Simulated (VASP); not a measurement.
Here is the system:

```xyz
4
Lattice="1.6096 -2.8715 0.0000 1.6096 2.8715 0.0000 0.0000 0.0000 5.2415" Properties=species:S:1:pos:R:3 pbc="T T T"
Ga     1.6096    -0.9530     2.6160
Ga     1.6096     0.9530     5.2368
N      1.6096    -0.9431     4.6015
N      1.6096     0.9431     1.9808
```

The numbers are results of PBE GGA, VASP's PBE PAW potentials (set 64) (plane waves; VASP), not measurements. Run with 600 eV cut-off, 10×10×6 Γ-centred mesh, Gaussian smearing of 0.050 eV, potentials Ga_d N.

Task: Give the stress tensor in GPa (positive for a compressed cell).

Result: 
```
-3.04   0.00   0.00
 0.00  -9.30   0.00
 0.00   0.00  -2.10
```
The pressure is its mean diagonal, -4.81 GPa.

The compound is GaN in the wurtzite structure. This cell was strained or had an atom moved on purpose. Symmetry was kept, so distortions that lower it aren't found.
